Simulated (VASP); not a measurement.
VASP runs on Ni (fcc) share one base input (PBE GGA, plane waves, VASP's PBE PAW potentials (set 64)) and change the settings named in each case.

File KPOINTS:
```
Automatic mesh
0
Gamma
16 16 16
0 0 0
```

**INCAR**
```
SYSTEM = Ni
PREC = Accurate; ENCUT = 400; LREAL = .FALSE.
LASPH = .TRUE.
EDIFF = 1E-6; NELM = 100; ALGO = Normal
LMAXMIX = 4
ISMEAR = 1; SIGMA = 0.1
GGA = PE
ISPIN = 2; MAGMOM = 0.8
ISIF = 2
LWAVE = .FALSE.; LCHARG = .FALSE.; LORBIT = 10
```

File POSCAR:
```
Ni
1
    0.0000000000     1.7554010000     1.7979990000
    1.7951370000     0.0000000000     1.7979990000
    1.7951370000     1.7554010000     0.0000000000
Ni
1
Direct
  0.0000000000   0.0000000000   0.0000000000
```

POTCAR, in this order: Ni (PBE.64 set). Program: vasp_std.

```tsv
change	E(σ→0) (eV/atom)	pressure (GPa)	−TS (eV)
base run	-5.4594	-8.02	0.0005
GGA = RE	-5.0585	-4.12	0.0005
IVDW = 12	-5.9037	-14.17	0.0005
GGA removed, LMIXTAU = .TRUE., METAGGA = TPSS	-13.2574	-15.12	0.0005
GGA = RP	-4.9507	-2.63	0.0005
IVDW = 11	-5.8345	-14.10	0.0005
GGA = 91	-5.4552	-7.80	0.0004
```
 Energies of different potentials or functionals have different zeros.

Left out are runs that ran out of time, are held back, or changed the cell or the kind of run, fixed moments of cells without a moment, rows past the twelfth, gaps on odd meshes, pressures of charged cells and columns that move by less than the noise.

The compound is Ni in the fcc structure. The cell was not relaxed at this level, it is distorted from the ideal structure. The spin order is the one that the start imposed; others were not tried in this run.
